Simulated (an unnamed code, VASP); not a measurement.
# Cross-check of CuF between VASP and the unnamed code, part 2 of 3

Aim: how closely do two programs agree when they are given the same cell, functional and k mesh? The cell is generated by rule, not measured, and may not be a known phase. The cell is taken from a series of runs on this material, whose earlier steps may have relaxed or scaled it; both programs get it as it stands.

VASP 6.6.1 and the unnamed code.

So far: The structure; VASP: zone-centre phonons, PBEsol.

## (2) VASP: zone-centre phonons, PBEsol (continued)

Level of this step: PBEsol, no spin polarisation; plane waves and PAW (Cu, F); invented cell (VASP).

Parts of OUTCAR (step 2):

```text
ion  position               nearest neighbor table
   1  0.000  0.000  0.000-   3 1.84   4 1.84
   2  0.000  0.000  0.500-   3 1.84   4 1.84
   3  0.869  0.131  0.250-   1 1.84   2 1.84
   4  0.131  0.869  0.750-   1 1.84   2 1.84

  LATTYP: Found a base centered orthorhombic cell.
 ALAT       =     2.8076118548
 B/A-ratio  =     1.7378030202
 C/A-ratio  =     2.4657419872

 Subroutine GETGRP returns: Found  8 space group operations
 (whereof  4 operations were pure point group operations)

The static configuration has the point symmetry C_2h.
 The point group associated with its full space group is D_2h.

 Found    172 irreducible k-points:

   k-points           NKPTS =    172   k-points in BZ     NKDIM =    172   number of bands    NBANDS=     24

   dimension x,y,z NGX =    24 NGY =   24 NGZ =   56
   dimension x,y,z NGXF=    48 NGYF=   48 NGZF=  112

   ENCUT  =  600.0 eV  44.10 Ry    6.64 a.u.   5.62  5.62 13.83*2*pi/ulx,y,z

   NELECT =      36.0000    total number of electrons

 k-points in reciprocal lattice and weights: Automatic mesh
   0.00000000  0.00000000  0.00000000       0.001
   0.08333333 -0.00000000  0.00000000       0.005
   0.16666667  0.00000000  0.00000000       0.005
   0.25000000  0.00000000  0.00000000       0.005
   0.33333333  0.00000000  0.00000000       0.005
   0.41666667  0.00000000  0.00000000       0.005
   0.50000000  0.00000000  0.00000000       0.002
   0.08333333  0.08333333  0.00000000       0.002
   0.16666667  0.08333333  0.00000000       0.005
[...]
1.403805927  2.439538180  0.000000000     0.356174590  0.204956825  0.000000000
     0.000000000  0.000000000  6.922846434     0.000000000  0.000000000  0.144449254

 POSITION                                       TOTAL-FORCE (eV/Angst)
 -----------------------------------------------------------------------------------
      0.00000      0.00000      0.00000         0.000000      0.000000      0.000000
      0.00000      0.00000      3.46142         0.000000      0.000000      0.000000
      1.40381     -1.80108      1.73071         0.000000      0.073535     -0.000000
      1.40381      1.80108      5.19213         0.000000     -0.073535      0.000000
 -----------------------------------------------------------------------------------
    total drift:                                0.000000     -0.000000      0.000000

 MACROSCOPIC STATIC DIELECTRIC TENSOR (including local field effects in DFT)
 ------------------------------------------------------
           6.692512     0.000000     0.000000
           0.000000     6.188480    -0.000000
           0.000000     0.000000     5.353189
 ------------------------------------------------------

 PIEZOELECTRIC TENSOR (including local field effects)  for field in x, y, z        (C/m^2)
          XX          YY          ZZ          XY          YZ          ZX
  --------------------------------------------------------------------------------
  x     0.00000     0.00000     0.00000     0.00000     0.00000     0.00000
  y     0.00000     0.00000     0.00000     0.00000     0.00000     0.00000
  z     0.00000     0.00000     0.00000     0.00000     0.00000     0.00000

 BORN EFFECTIVE CHARGES (including local field effects) (in |e|, cummulative output)
 ---------------------------------------------------------------------------------
 ion    1
    1     0.80898     0.00000     0.00000
    2     0.00000     0.87337    -0.10861
    3     0.00000     0.25347     1.64978
 ion    2
    1     0.80898     0.00000     0.00000
    2     0.00000     0.87337     0.10861
    3     0.00000    -0.25347     1.64978
 ion    3
    1    -0.80898     0.00000     0.00000
    2     0.00000    -0.87337    -0.00000
    3     0.00000     0.00000    -1.64978
 ion    4
    1    -0.80898     0.00000     0.00000
    2     0.00000    -0.87337    -0.00000
    3     0.00000     0.00000    -1.64978

 Eigenvectors and eigenvalues of the dynamical matrix
 ----------------------------------------------------

   1 f  =   18.391120 THz   115.554815 2PiTHz  613.461729 cm-1    76.059526 meV
             X         Y         Z           dx          dy          dz
      0.000000  0.000000  0.000000    -0.000000   -0.110833   -0.335526
      0.000000  0.000000  3.461423    -0.000000    0.110833   -0.335526
      1.403806 -1.801081  1.730712     0.000000    0.000000    0.612485
      1.403806  1.801081  5.192135     0.000000    0.000000    0.612485

   2 f  =   16.910629 THz   106.252618 2PiTHz  564.077880 cm-1    69.936712 meV
             X         Y         Z           dx          dy          dz
      0.000000  0.000000  0.000000    -0.000000    0.000000   -0.000000
      0.000000  0.000000  3.461423    -0.000000   -0.000000   -0.000000
      1.403806 -1.801081  1.730712     0.000000    0.000000    0.707107
      1.403806  1.801081  5.192135     0.000000    0.000000   -0.707107

   3 f  =   11.932636 THz    74.974965 2PiTHz  398.029904 cm-1    49.349396 meV
             X         Y         Z           dx          dy          dz
      0.000000  0.000000  0.000000    -0.000000   -0.186032   -0.591419
      0.000000  0.000000  3.461423    -0.000000   -0.186032    0.591419
      1.403806 -1.801081  1.730712     0.000000    0.340023   -0.000000
      1.403806  1.801081  5.192135    -0.000000    0.340023    0.000000

   4 f  =    5.561702 THz    34.945202 2PiTHz  185.518396 cm-1    23.001339 meV
             X         Y         Z           dx          dy          dz
      0.000000  0.000000  0.000000    -0.000000   -0.000000    0.000000
      0.000000  0.000000  3.461423    -0.000000   -0.000000   -0.000000
      1.403806 -1.801081  1.730712     0.000000    0.707107   -0.000000
      1.403806  1.801081  5.192135     0.000000   -0.707107   -0.000000

   5 f  =    5.016227 THz    31.517884 2PiTHz  167.323322 cm-1    20.745439 meV
             X         Y         Z           dx          dy          dz
      0.000000  0.000000  0.000000     0.000000    0.284576   -0.387587
      0.000000  0.000000  3.461423     0.000000    0.284576    0.387587
      1.403806 -1.801081  1.730712    -0.000000   -0.518453    0.000000
      1.403806  1.801081  5.192135     0.000000   -0.518453    0.000000

   6 f  =    3.089908 THz    19.414464 2PiTHz  103.068234 cm-1    12.778827 meV
             X         Y         Z           dx          dy          dz
      0.000000  0.000000  0.000000     0.338222   -0.000000   -0.000000
      0.000000  0.000000  3.461423     0.338222   -0.000000   -0.000000
      1.403806 -1.801081  1.730712    -0.620972    0.000000   -0.000000
      1.403806  1.801081  5.192135    -0.620972   -0.000000   -0.000000

   7 f  =    2.035952 THz    12.792266 2PiTHz   67.912062 cm-1     8.420019 meV
             X         Y         Z           dx          dy          dz
      0.000000  0.000000  0.000000     0.707107    0.000000    0.000000
      0.000000  0.000000  3.461423    -0.707107    0.000000   -0.000000
      1.403806 -1.801081  1.730712    -0.000000    0.000000   -0.000000
      1.403806  1.801081  5.192135    -0.000000    0.000000   -0.000000

   8 f  =    1.887409 THz    11.858941 2PiTHz   62.957192 cm-1     7.805693 meV
             X         Y         Z           dx          dy          dz
      0.000000  0.000000  0.000000     0.000000    0.698319   -0.060499
      0.000000  0.000000  3.461423     0.000000   -0.698319   -0.060499
      1.403806 -1.801081  1.730712    -0.000000    0.000000    0.093223
      1.403806  1.801081  5.192135     0.000000    0.000000    0.093223

   9 f/i=    0.005025 THz     0.031575 2PiTHz    0.167627 cm-1     0.020783 meV
             X         Y         Z           dx          dy          dz
      0.000000  0.000000  0.000000     0.620972   -0.000000    0.000000
      0.000000  0.000000  3.461423     0.620972   -0.000000    0.000000
      1.403806 -1.801081  1.730712     0.338222   -0.000000    0.000000
      1.403806  1.801081  5.192135     0.338222   -0.000000    0.000000

  10 f/i=    0.007048 THz     0.044283 2PiTHz    0.235092 cm-1     0.029148 meV
             X         Y         Z           dx          dy          dz
      0.000000  0.000000  0.000000    -0.000000   -0.620007   -0.000443
      0.000000  0.000000  3.461423    -0.000000   -0.620007    0.000443
      1.403806 -1.801081  1.730712    -0.000000   -0.339987    0.000000
      1.403806  1.801081  5.192135    -0.000000   -0.339987    0.000000

  11 f/i=    0.026587 THz     0.167052 2PiTHz    0.886855 cm-1     0.109956 meV
             X         Y         Z           dx          dy          dz
      0.000000  0.000000  0.000000     0.000000   -0.008169   -0.619485
      0.000000  0.000000  3.461423     0.000000    0.008169   -0.619485
      1.403806 -1.801081  1.730712     0.000000   -0.000000   -0.340839
      1.403806  1.801081  5.192135     0.000000   -0.000000   -0.340839

  12 f/i=    1.241004 THz     7.797457 2PiTHz   41.395430 cm-1     5.132377 meV
             X         Y         Z           dx          dy          dz
      0.000000  0.000000  0.000000     0.000000   -0.000000    0.000000
      0.000000  0.000000  3.461423     0.000000   -0.000000    0.000000
      1.403806 -1.801081  1.730712     0.707107   -0.000000    0.000000
      1.403806  1.801081  5.192135    -0.707107   -0.000000    0.000000

 MACROSCOPIC STATIC DIELECTRIC TENSOR IONIC CONTRIBUTION
 ------------------------------------------------------
           8.760747    -0.000000    -0.000000
          -0.000000     3.085131    -0.000000
          -0.000000    -0.000000     1.706058
 ------------------------------------------------------

 ELASTIC MODULI CONTR FROM IONIC RELAXATION (kBar)
 Direction    XX          YY          ZZ          XY          YZ          ZX
 --------------------------------------------------------------------------------
 XX          -2.5053    -16.2894    -95.8815      0.0000     -0.0000      0.0000
 YY         -16.2894   -105.9137   -623.4208      0.0000     -0.0000      0.0000
 ZZ         -95.8815   -623.4208  -3669.5309      0.0000     -0.0000      0.0000
 XY           0.0000      0.0000      0.0000     -0.0000      0.0000      0.0000
 YZ          -0.0000     -0.0000     -0.0000      0.0000   -383.6798      0.0000
 ZX           0.0000      0.0000      0.0000      0.0000      0.0000      0.0000
 --------------------------------------------------------------------------------

 PIEZOELECTRIC TENSOR IONIC CONTR  for field in x, y, z        (C/m^2)
          XX          YY          ZZ          XY          YZ          ZX
  --------------------------------------------------------------------------------
  x     0.00000     0.00000     0.00000    -0.00000    -0.00000     0.00000
  y    -0.00000    -0.00000    -0.00000    -0.00000    -0.00000     0.00000
  z    -0.00000    -0.00000    -0.00000    -0.00000     0.00000     0.00000
```

This run has no spin polarisation, although Cu can carry a moment. The gap is read on the k-mesh alone, so it is an upper bound where the band edges lie off the mesh. Energies printed during the response cycles are not total energies of the cell. The dielectric response converges more slowly with the mesh than energies do, so tensor and charges may still move on a finer one. With imaginary modes the cell is no minimum, so the ionic parts of its dielectric, piezoelectric and elastic tensors have no meaning. The PAW data sets were made with PBE, which is usual practice but a small mismatch for other functionals.

(Part 2 of 3 ends here.)

[Lines on the potential files, build, host, timing and source positions are cut from VASP's logs without a mark.]

[Logs are printed without paths, hosts, clocks, repeated set-up lines and the standing remarks that a program may print on its own settings, such as how far it seeks lower states.]

[Hosts, paths, dates, database ids (printed as entryN), source tags and the programs' standing remarks are cut or masked in the printed files.]
